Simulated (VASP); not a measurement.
Input:

```xyz
64
Lattice="8.4870 0.0000 0.0000 0.0000 8.4870 0.0000 0.0000 0.0000 8.4870" Properties=species:S:1:pos:R:3 pbc="T T T"
Mg     4.2435     0.0000     0.0000
Mg     6.3652     2.1217     0.0000
Mg     6.3652     0.0000     2.1217
Mg     0.0000     0.0000     0.0000
Mg     2.1217     2.1217     0.0000
Mg     4.2435     4.2435     0.0000
Mg     6.3652     6.3652     0.0000
Mg     2.1217     0.0000     2.1217
Mg     4.2190     2.0783     2.1648
Mg     6.3542     4.2313     2.1370
Mg     4.2435     0.0000     4.2435
Mg     6.3924     2.1028     4.2917
Mg     6.3652     0.0000     6.3652
Mg     0.0000     4.2435     0.0000
Mg     2.1217     6.3652     0.0000
Mg     0.0000     2.1217     2.1217
Mg     2.0904     4.2661     2.1336
Mg     4.2520     6.3757     2.1023
Mg     0.0000     0.0000     4.2435
Mg     2.1618     2.1137     4.2487
Mg     6.3191     6.3482     4.2369
Mg     2.1217     0.0000     6.3652
Mg     4.2620     2.0795     6.3658
Mg     6.3341     4.2798     6.3605
Mg     0.0000     6.3652     2.1217
Mg     0.0000     4.2435     4.2435
Mg     2.1403     6.4053     4.2261
Mg     0.0000     2.1217     6.3652
Mg     2.1670     4.2120     6.4112
Mg     4.2794     6.3554     6.4089
Mg     0.0000     6.3652     6.3652
O      6.3652     2.1217     2.1217
O      0.0000     4.2435     2.1217
O      0.0000     2.1217     4.2435
O      2.1217     2.1217     2.1217
O      4.2322     4.2269     2.1231
O      6.3652     6.3652     2.1217
O      0.0000     0.0000     2.1217
O      4.2007     2.0746     4.2084
O      6.3699     4.2906     4.2835
O      0.0000     6.3652     4.2435
O      6.3652     2.1217     6.3652
O      0.0000     4.2435     6.3652
O      0.0000     2.1217     0.0000
O      2.1217     6.3652     2.1217
O      4.2435     0.0000     2.1217
O      2.1336     4.2198     4.2611
O      4.2541     6.3845     4.2475
O      6.3652     0.0000     4.2435
O      2.1217     2.1217     6.3652
O      4.2557     4.2907     6.3819
O      6.3652     6.3652     6.3652
O      0.0000     0.0000     6.3652
O      4.2435     2.1217     0.0000
O      6.3652     4.2435     0.0000
O      0.0000     6.3652     0.0000
O      2.1217     0.0000     4.2435
O      2.1217     6.3652     6.3652
O      4.2435     0.0000     6.3652
O      2.1217     4.2435     0.0000
O      4.2435     6.3652     0.0000
O      6.3652     0.0000     0.0000
O      2.1217     0.0000     0.0000
Al     4.2381     4.2157     4.2824
```
Cell charge -1.

All values below come from PBE GGA, VASP's PBE PAW potentials (set 64) (plane waves; VASP). Settings: PREC = Normal, LREAL = Auto, ISYM = 0, NELECT = 258.0, EDIFF = 1E-5, 400 eV cut-off, 1×1×1 Γ-centred mesh, Gaussian smearing of 0.050 eV, potentials Mg O Al.

The cell is charged, with a uniform compensating background. The supercell is sampled at Γ alone, which is coarse: total energies, pressure and levels can be off, energies of defects by several tenths of an eV.

Problem. The ions are relaxed. Which structure does the run end with?

Solution. 
```xyz
64
Lattice="8.4870 0.0000 0.0000 0.0000 8.4870 0.0000 0.0000 0.0000 8.4870" Properties=species:S:1:pos:R:3 pbc="T T T"
Mg     4.2441     8.4858     0.0034
Mg     6.3688     2.1183     0.0045
Mg     6.3685     8.4861     2.1212
Mg     0.0002     8.4868     0.0022
Mg     2.1188     2.1176     0.0041
Mg     4.2439     4.2414     0.0064
Mg     6.3687     6.3672     0.0040
Mg     2.1175     8.4854     2.1210
Mg     4.2424     2.1120     2.1208
Mg     6.3715     4.2417     2.1208
Mg     4.2440     8.4849     4.2463
Mg     6.3726     2.1136     4.2485
Mg     6.3703     8.4859     6.3712
Mg     0.0002     4.2431     0.0037
Mg     2.1187     6.3669     0.0034
Mg     8.4863     2.1184     2.1225
Mg     2.1142     4.2414     2.1201
Mg     4.2432     6.3705     2.1187
Mg     0.0005     8.4861     4.2455
Mg     2.1167     2.1130     4.2478
Mg     6.3719     6.3704     4.2472
Mg     2.1196     8.4857     6.3713
Mg     4.2449     2.1126     6.3766
Mg     6.3720     4.2438     6.3762
Mg     8.4866     6.3668     2.1219
Mg     0.0016     4.2429     4.2484
Mg     2.1159     6.3713     4.2469
Mg     0.0014     2.1190     6.3716
Mg     2.1176     4.2421     6.3772
Mg     4.2453     6.3702     6.3766
Mg     0.0017     6.3678     6.3712
O      6.3613     2.1245     2.1299
O      8.4869     4.2426     2.1456
O      0.0003     2.1408     4.2472
O      2.1248     2.1235     2.1295
O      4.2429     4.2411     2.2533
O      6.3611     6.3603     2.1292
O      8.4866     8.4862     2.1294
O      4.2431     2.2438     4.2479
O      6.2371     4.2429     4.2491
O      0.0009     6.3448     4.2463
O      6.3628     2.1246     6.3653
O      0.0012     4.2434     6.3498
O      0.0004     2.1274     0.0037
O      2.1251     6.3598     2.1284
O      4.2430     8.4851     2.1437
O      2.2498     4.2414     4.2486
O      4.2442     6.2396     4.2474
O      6.3470     8.4862     4.2463
O      2.1266     2.1241     6.3656
O      4.2448     4.2425     6.2441
O      6.3627     6.3606     6.3652
O      0.0014     8.4866     6.3621
O      4.2438     2.1393     0.0042
O      6.3462     4.2427     0.0050
O      0.0001     6.3590     0.0034
O      2.1413     8.4854     4.2459
O      2.1270     6.3609     6.3653
O      4.2451     8.4858     6.3497
O      2.1416     4.2421     0.0046
O      4.2440     6.3443     0.0042
O      6.3608     8.4860     0.0031
O      2.1271     8.4858     0.0032
Al     4.2441     4.2415     4.2490
```
Cell charge -1.

Problem. How much energy does the relaxation gain?

Solution. The energy (σ→0) changes by -12.8 meV/atom, in 10 ionic steps.

The cell is a supercell with a defect, built from MgO (rock salt): Al_Mg, charge -1. The run is not spin-polarised, so no state with unpaired spins was tried.
